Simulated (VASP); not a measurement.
Given:

```
CELL_PARAMETERS angstrom
     -2.22820     2.29832     2.24126
      2.22820    -2.29832     2.24126
      2.22820     2.29832    -2.24126
ATOMIC_POSITIONS crystal
  Eu 0.00000 0.00000 0.00000
```

Computed with PBE GGA, VASP's PBE PAW potentials (set 64) (plane waves; VASP 6.6.1). Run with 400 eV cut-off, 10×10×10 Γ-centred mesh, first-order Methfessel-Paxton smearing of 0.10 eV, potentials Eu_2.

The 4f electrons are frozen in the core of the lanthanide potential, so 4f levels, which can set the real gap, and their magnetism are missing.

Q: What does the run give for the energy per atom (σ→0), band gap (on the k-mesh) with the smallest direct gap where there is one?

A: 
band gap (on the k-mesh): none (metal, semimetal or under 0.01 eV)
energy per atom (σ→0): -179.2 kJ/mol of atoms

The compound is Eu in the bcc structure. The cell was not relaxed at this level, and the lattice is strained from cubic to orthorhombic (Immm).
